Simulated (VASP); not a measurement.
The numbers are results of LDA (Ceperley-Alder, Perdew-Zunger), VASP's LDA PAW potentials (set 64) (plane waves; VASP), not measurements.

The input files of a VASP run:

### INCAR
```
SYSTEM = NbC
PREC = Accurate; ENCUT = 620; LREAL = .False.
LASPH = .True.
EDIFF = 1E-6; NELM = 100; ALGO = Normal
LMAXMIX = 4
ISMEAR = 1; SIGMA = 0.1
IBRION = 2; NSW = 40; ISIF = 3
EDIFFG = -0.02; PSTRESS = 200
LWAVE = .False.; LCHARG = .False.
```

POSCAR:
```
NbC
1
    0.0000000000     2.1745888688     2.1745888688
    2.1745888688    -0.0000000000     2.1745888688
    2.1745888688     2.1745888688     0.0000000000
Nb C
1 1
Direct
  0.0000000000   0.0000000000   0.0000000000
  0.5000000000   0.5000000000   0.5000000000
```

KPOINTS:
```
kpoints
0
G
14 14 14
0 0 0
```

POTCAR, in this order: Nb_sv C (LDA.64 set). Program: vasp_std.

What VASP printed:

### OSZICAR
```
       N       E                     dE             d eps       ncg     rms          rms(c)
DAV:   1     0.186836904559E+03    0.18684E+03   -0.10251E+04  2496   0.166E+03
DAV:   2    -0.135683820900E+02   -0.20041E+03   -0.19157E+03  2884   0.579E+02
DAV:   3    -0.256422015653E+02   -0.12074E+02   -0.11594E+02  3808   0.118E+02
DAV:   4    -0.262833767636E+02   -0.64118E+00   -0.63818E+00  3648   0.252E+01
DAV:   5    -0.263179844726E+02   -0.34608E-01   -0.34593E-01  4028   0.534E+00    0.143E+01
DAV:   6    -0.226884154660E+02    0.36296E+01   -0.18050E+01  4088   0.407E+01    0.419E+00
DAV:   7    -0.225885904158E+02    0.99825E-01   -0.60774E-01  3792   0.930E+00    0.278E+00
DAV:   8    -0.225808881464E+02    0.77023E-02   -0.10341E-01  2992   0.320E+00    0.691E-01
DAV:   9    -0.225783227542E+02    0.25654E-02   -0.24729E-02  3680   0.114E+00    0.320E-01
DAV:  10    -0.225785355151E+02   -0.21276E-03   -0.14128E-03  3712   0.469E-01    0.158E-01
DAV:  11    -0.225783684211E+02    0.16709E-03   -0.76913E-04  3172   0.219E-01    0.311E-02
DAV:  12    -0.225783716047E+02   -0.31836E-05   -0.37886E-05  3860   0.706E-02    0.212E-02
DAV:  13    -0.225783709171E+02    0.68763E-06   -0.13124E-05  3972   0.557E-02    0.117E-02
DAV:  14    -0.225783707468E+02    0.17025E-06   -0.54812E-07  1676   0.132E-02
   1 F= -.20011046E+02 E0= -.20010736E+02  d E =-.200110E+02
```

**OUTCAR**
```
------------------------ aborting loop because EDIFF is reached ----------------------------------------
  FORCE on cell =-STRESS in cart. coord.  units (eV):
  Direction    XX          YY          ZZ          XY          YZ          ZX
  --------------------------------------------------------------------------------------
  Total        2.5279856      2.5279856      2.5279856     -0.0000000      0.0000000      0.0000000
  in kB      196.9353598    196.9353598    196.9353598     -0.0000000      0.0000000      0.0000000
  external PRESSURE =      -3.0646402 kB  Pullay stress =     200.0000000 kB
  volume of cell :       20.57
      direct lattice vectors                 reciprocal lattice vectors
     0.000000000  2.174588869  2.174588869    -0.229928520  0.229928520  0.229928520
     2.174588869  0.000000000  2.174588869     0.229928520 -0.229928520  0.229928520
     2.174588869  2.174588869  0.000000000     0.229928520  0.229928520 -0.229928520
  FREE ENERGIE OF THE ION-ELECTRON SYSTEM (eV)
  ---------------------------------------------------
  free  energy   TOTEN  =       -22.5783707468 eV

  energy  without entropy=      -22.5774435816  energy(sigma->0) =      -22.57806169
  enthalpy is  TOTEN    =       -20.0110455044 eV   P V=        2.5673252424

 reached required accuracy - stopping structural energy minimisation
```
(Selected blocks of OUTCAR.)

### OUTCAR
```
 val. band max:       13.7492495479   @ k =  -0.2143   0.2143   0.0714

 cond. band min:      13.7771461797   @ k =  -0.3571   0.3571   0.0000


 Fermi energy:        13.7510625942

 k-point     1 :       0.0000    0.0000    0.0000
  band No.  band energies     occupation
      1     -41.6129      2.00000
      2     -17.4119      2.00000
      3     -17.4119      2.00000
      4     -17.4119      2.00000
      5      -0.0355      2.00000
      6      12.1904      2.00000
      7      12.1904      2.00000
      8      12.1904      2.00000
      9      13.3860      2.00000
     10      13.3860      2.00000
     11      13.3860      2.00000
     12      14.0979     -0.00001

 k-point     2 :       0.0714    0.0000    0.0000
  band No.  band energies     occupation
      1     -41.6051      2.00000
      2     -17.4733      2.00000
      3     -17.4173      2.00000
      4     -17.4173      2.00000
      5       0.1130      2.00000
      6      11.5851      2.00000
      7      11.9347      2.00000
      8      11.9347      2.00000
      9      12.7379      2.00000
     10      12.7379      2.00000
     11      13.7469      1.07079
     12      15.2875     -0.00000

 k-point     3 :       0.1429    0.0000    0.0000
  band No.  band energies     occupation
      1     -41.5833      2.00000
      2     -17.6425      2.00000
      3     -17.4324      2.00000
      4     -17.4324      2.00000
      5       0.5383      2.00000
      6      10.4932      2.00000
      7      10.9218      2.00000
      8      10.9218      2.00000
      9      12.9576      2.00000
     10      12.9576      2.00000
     11      14.2229     -0.00000
     12      16.9180      0.00000

 k-point     4 :       0.2143    0.0000    0.0000
  band No.  band energies     occupation
      1     -41.5517      2.00000
      2     -17.8796      2.00000
      3     -17.4541      2.00000
      4     -17.4541      2.00000
      5       1.1855      2.00000
      6       9.3127      2.00000
...
```

The compound is NbC in the rock salt structure. It was relaxed first under an external pressure of 20 GPa. The electron count is odd and the run is not spin-polarised, which forces a metal.
